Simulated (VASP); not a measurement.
These are PBE GGA, VASP's PBE PAW potentials (set 64) (plane waves; VASP) values and carry that method's errors.

Input for VASP

INCAR:
```
ALGO = Normal
EDIFF = 1E-6
EDIFFG = -0.02
ENCUT = 500
GGA = PE
IBRION = 2
ISIF = 3
ISMEAR = 1
LASPH = .True.
LCHARG = .False.
LMAXMIX = 6
LREAL = .False.
LWAVE = .False.
NELM = 100
NSW = 40
PREC = Accurate
SIGMA = 0.1
SYSTEM = HgS
```

KPOINTS:
```
Automatic mesh
0
Gamma
11 11 11
0 0 0
```

File POSCAR:
```
HgS
1.0
  0.0000000000   2.9997769828   2.9997769828
  2.9997769828   0.0000000000   2.9997769828
  2.9997769828   2.9997769828   0.0000000000
Hg S
1 1
Direct
  1.0000000000   0.0000000000   1.0000000000
  0.2500000000   0.2500000000   0.2500000000
```

POTCAR, in this order: Hg S (PBE.64 set). Program: vasp_std.

The run wrote:

OUTCAR:
```
 ion  position               nearest neighbor table
   1  0.000  0.000  0.000-   2 2.60   2 2.60   2 2.60   2 2.60
   2  0.250  0.250  0.250-   1 2.60   1 2.60   1 2.60   1 2.60
  LATTYP: Found a face centered cubic cell.
 ALAT       =     5.9995539656
 Subroutine PRICEL returns:
 Original cell was already a primitive cell.
 Subroutine GETGRP returns: Found 24 space group operations
The static configuration has the point symmetry T_d .
The dynamic configuration has the point symmetry T_d .
 Subroutine INISYM returns: Found 24 space group operations
 Subroutine IBZKPT returns following result:
 Found     56 irreducible k-points:

 Following reciprocal coordinates:
            Coordinates               Weight
  0.000000  0.000000  0.000000      1.000000
  0.090909  0.000000  0.000000      8.000000
  0.181818  0.000000  0.000000      8.000000
  0.272727  0.000000  0.000000      8.000000
  0.363636  0.000000  0.000000      8.000000
  0.454545  0.000000  0.000000      8.000000
  0.090909  0.090909  0.000000      6.000000
  0.181818  0.090909  0.000000     24.000000
  0.272727  0.090909  0.000000     24.000000
  0.363636  0.090909  0.000000     24.000000
  0.454545  0.090909  0.000000     24.000000
 -0.454545  0.090909  0.000000     24.000000
 -0.363636  0.090909  0.000000     24.000000
 -0.272727  0.090909  0.000000     24.000000
 -0.181818  0.090909  0.000000     24.000000
 -0.090909  0.090909  0.000000     12.000000
  0.181818  0.181818  0.000000      6.000000
  0.272727  0.181818  0.000000     24.000000
  0.363636  0.181818  0.000000     24.000000
  0.454545  0.181818  0.000000     24.000000
 -0.454545  0.181818  0.000000     24.000000
 -0.363636  0.181818  0.000000     24.000000
 -0.272727  0.181818  0.000000     24.000000
 -0.181818  0.181818  0.000000     12.000000
...
```

**OSZICAR**
```
       N       E                     dE             d eps       ncg     rms          rms(c)
DAV:   1     0.111608461353E+03    0.11161E+03   -0.85280E+03  1480   0.119E+03
DAV:   2     0.127103099129E+00   -0.11148E+03   -0.10526E+03  1636   0.280E+02
DAV:   3    -0.496117559566E+01   -0.50883E+01   -0.50610E+01  1766   0.610E+01
DAV:   4    -0.500427018132E+01   -0.43095E-01   -0.43080E-01  1626   0.575E+00
DAV:   5    -0.500491415295E+01   -0.64397E-03   -0.64396E-03  1736   0.707E-01    0.926E+00
DAV:   6    -0.456270154790E+01    0.44221E+00   -0.94392E-01  2164   0.149E+01    0.718E+00
DAV:   7    -0.455773661959E+01    0.49649E-02   -0.17348E-01  1486   0.342E+00    0.346E+00
DAV:   8    -0.455594290777E+01    0.17937E-02   -0.19013E-02  1616   0.202E+00    0.272E-01
DAV:   9    -0.455553984280E+01    0.40306E-03   -0.31068E-03  1694   0.926E-01    0.893E-02
DAV:  10    -0.455557400312E+01   -0.34160E-04   -0.28410E-04  1561   0.208E-01    0.739E-02
DAV:  11    -0.455557869905E+01   -0.46959E-05   -0.21802E-05  1706   0.382E-02    0.776E-02
DAV:  12    -0.455557865376E+01    0.45292E-07   -0.20625E-07   923   0.435E-03
   1 F= -.45555787E+01 E0= -.45556243E+01  d E =-.455558E+01
```

File OUTCAR:
```
------------------------ aborting loop because EDIFF is reached ----------------------------------------
  FORCE on cell =-STRESS in cart. coord.  units (eV):
  Direction    XX          YY          ZZ          XY          YZ          ZX
  --------------------------------------------------------------------------------------
  Total        0.0339215      0.0339215      0.0339215      0.0000000      0.0000000     -0.0000000
  in kB        1.0066733      1.0066733      1.0066733      0.0000000      0.0000000     -0.0000000
  external PRESSURE =       1.0066733 kB  Pullay stress =       0.0000000 kB
  volume of cell :       53.99
      direct lattice vectors                 reciprocal lattice vectors
     0.000000000  2.999776983  2.999776983    -0.166679057  0.166679057  0.166679057
     2.999776983  0.000000000  2.999776983     0.166679057 -0.166679057  0.166679057
     2.999776983  2.999776983  0.000000000     0.166679057  0.166679057 -0.166679057
  FREE ENERGIE OF THE ION-ELECTRON SYSTEM (eV)
  ---------------------------------------------------
  free  energy   TOTEN  =        -4.5555786538 eV

  energy  without entropy=       -4.5557154791  energy(sigma->0) =       -4.55562426

 reached required accuracy - stopping structural energy minimisation
```
(Selected blocks of OUTCAR.)

The compound is HgS in the zinc blende structure, metacinnabar; cinnabar is the stable form. It was relaxed first, which changed the volume by +8 %.
